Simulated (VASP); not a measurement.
The numbers are results of PBEsol GGA, VASP's PBE PAW potentials (set 64) (plane waves; VASP), not measurements. For the alloy's cell: Numerical set-up: 400 eV cut-off, 5×5×10 Γ-centred mesh (on an 8-atom cell, twice the primitive one, with axes of 8.32, 8.30 and 4.16 Å, not on the axes printed below), tetrahedra with Blöchl corrections, potentials In_d As Ga_d.

```tsv
end member	E (eV/atom)	V (Å³/atom)	gap (eV)
GaAs (zinc blende)	-4.5444	22.63	0.44
InAs (zinc blende)	-4.2451	28.24	0.00
```

An ordered cell with a fraction 0.50 of the second end member (In and Ga in alternate {111} layers, R3m at the start) relaxes to the cell below, which departs from R3m so little that the lower symmetry may be only numerical:

Space group Cm (No. 8); a = 7.186 Å, b = 4.156 Å, c = 7.213 Å, α = γ = 90.00°, β = 109.29°

```
atom  site  symmetry       x       y       z
----  ----  --------  ------  ------  ------
In      2a         m  0.0008  0.0000  0.0021
As      2a         m  0.1197  0.5000  0.8591
As      2a         m  0.1296  0.0000  0.3889
Ga      2a         m  0.0000  0.5000  0.4998
```

Unless said otherwise, spin-orbit coupling is left out, though it shifts the bands of the heavy elements here.

Problem. Work out the deviation from a linear volume from the cell above, and estimate the mixing energy and the gap.

Solution. Its energy is -4.3656 eV/atom, so the mixing energy is 29 meV/atom. The volume of 25.42 Å³/atom lies -0.1 % from the linear mean. The gap comes out at 0.01 eV, which is too small to tell from zero at this level without spin-orbit coupling.
